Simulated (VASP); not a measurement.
Output of a VASP run:

OSZICAR:
```
       N       E                     dE             d eps       ncg     rms          rms(c)
DAV:   1     0.569219933881E+02    0.56922E+02   -0.71251E+03 11754   0.141E+03
DAV:   2    -0.104961666602E+02   -0.67418E+02   -0.65325E+02 11520   0.303E+02
DAV:   3    -0.114188932243E+02   -0.92273E+00   -0.91668E+00 12070   0.440E+01
DAV:   4    -0.114252150728E+02   -0.63218E-02   -0.63202E-02 12344   0.351E+00
DAV:   5    -0.114253109170E+02   -0.95844E-04   -0.95830E-04 12330   0.429E-01    0.150E+01
DAV:   6    -0.964147398202E+01    0.17838E+01   -0.77994E+00 11692   0.523E+01    0.185E+00
DAV:   7    -0.960240349104E+01    0.39070E-01   -0.15439E-01 11812   0.713E+00    0.949E-01
DAV:   8    -0.959038387656E+01    0.12020E-01   -0.42653E-03 12216   0.908E-01    0.704E-01
DAV:   9    -0.959031350491E+01    0.70372E-04   -0.10952E-03 11946   0.543E-01    0.225E-01
DAV:  10    -0.959052126996E+01   -0.20777E-03   -0.25370E-04 11780   0.232E-01    0.206E-01
DAV:  11    -0.959102444369E+01   -0.50317E-03   -0.74673E-03 11462   0.114E+00    0.150E-01
DAV:  12    -0.959096357606E+01    0.60868E-04   -0.42115E-04 11662   0.287E-01    0.105E-01
DAV:  13    -0.959123870993E+01   -0.27513E-03   -0.41939E-04 11488   0.311E-01    0.612E-02
DAV:  14    -0.959088444674E+01    0.35426E-03   -0.60926E-04 11462   0.356E-01    0.236E-02
DAV:  15    -0.959092189301E+01   -0.37446E-04   -0.47906E-06 11666   0.292E-02    0.129E-02
DAV:  16    -0.959094579266E+01   -0.23900E-04   -0.86888E-07 11992   0.130E-02    0.893E-03
DAV:  17    -0.959099440162E+01   -0.48609E-04   -0.58145E-06 11468   0.331E-02    0.195E-03
DAV:  18    -0.959099788593E+01   -0.34843E-05   -0.31587E-07 11138   0.606E-03    0.645E-04
DAV:  19    -0.959099642162E+01    0.14643E-05   -0.75204E-09  5758   0.123E-03    0.218E-04
DAV:  20    -0.959099656902E+01   -0.14740E-06   -0.70573E-10  5742   0.393E-04    0.152E-04
DAV:  21    -0.959099694109E+01   -0.37208E-06   -0.52033E-10  5744   0.328E-04    0.624E-05
DAV:  22    -0.959099695266E+01   -0.11564E-07   -0.54641E-11  5742   0.963E-05
   1 F= -.95909970E+01 E0= -.95909970E+01  d E =0.000000E+00  mag=    -0.6707
```

OUTCAR:
```
------------------------ aborting loop because EDIFF is reached ----------------------------------------
  FORCE on cell =-STRESS in cart. coord.  units (eV):
  Direction    XX          YY          ZZ          XY          YZ          ZX
  --------------------------------------------------------------------------------------
  Total        0.1107922      0.1107922      0.1107922      0.0000000      0.0000000     -0.0000000
  in kB       17.1324249     17.1324249     17.1324249      0.0000000      0.0000000     -0.0000000
  external PRESSURE =      17.1324249 kB  Pullay stress =       0.0000000 kB
  volume of cell :       10.36
      direct lattice vectors                 reciprocal lattice vectors
    -1.373347181  1.373347181  1.373347181     0.000000000  0.364073999  0.364073999
     1.373347181 -1.373347181  1.373347181     0.364073999  0.000000000  0.364073999
     1.373347181  1.373347181 -1.373347181     0.364073999  0.364073999  0.000000000
 POSITION                                       TOTAL-FORCE (eV/Angst)
 -----------------------------------------------------------------------------------
      0.00000      0.00000      0.00000         0.000000     -0.000000     -0.000000
 -----------------------------------------------------------------------------------
    total drift:                                0.000000      0.000000      0.000000
  FREE ENERGIE OF THE ION-ELECTRON SYSTEM (eV)
  ---------------------------------------------------
  free  energy   TOTEN  =        -9.5909969527 eV

  energy  without entropy=       -9.5909969527  energy(sigma->0) =       -9.59099695

 total charge

# of ion       s       p       d       tot
------------------------------------------
    1        0.435   6.442   5.181  12.057

 magnetization (x)

# of ion       s       p       d       tot
------------------------------------------
    1        0.003   0.009  -0.676  -0.665
```
(Selected blocks of OUTCAR.)

File POSCAR:
```
Mn
1
   -1.3733471806     1.3733471806     1.3733471806
    1.3733471806    -1.3733471806     1.3733471806
    1.3733471806     1.3733471806    -1.3733471806
Mn
1
Direct
  0.0000000000   0.0000000000   0.0000000000
```

Task: Write an INCAR and KPOINTS that could have produced this output.

Result: This is not unique; one that fits is the input of the run itself, PBEsol GGA, plane waves, VASP's PBE PAW potentials (set 64).

### INCAR
```
PREC = Accurate
ISMEAR = -5
ISPIN = 2
MAGMOM = -0.4
LORBIT = 11   ! lm-projected
GGA = PS   ! PBEsol
SYSTEM = Mn
ENCUT = 400   ! plane-wave cut-off (eV)
NEDOS = 601
LREAL = .False.   ! projection in real space or not
LWAVE = .False.
LCHARG = .True.
NELM = 100   ! most electronic steps
LMAXMIX = 4   ! l cut-off of mixed one-centre charges
LASPH = .True.
ALGO = Normal   ! blocked Davidson
EDIFF = 1E-7
ISIF = 2
```

**KPOINTS**
```
kpoints
0
gamma
21 21 21
0 0 0
```

POTCAR, in this order: Mn_pv (PBE.64 set). Program: vasp_std.

For a metal the tetrahedron method with Blöchl corrections gives inexact stress and forces.

The structure comes from a measured Mn entry (Im-3m) of the Crystallography Open Database, whose conditions weren't checked. It was relaxed first, which changed the volume by -29 %.
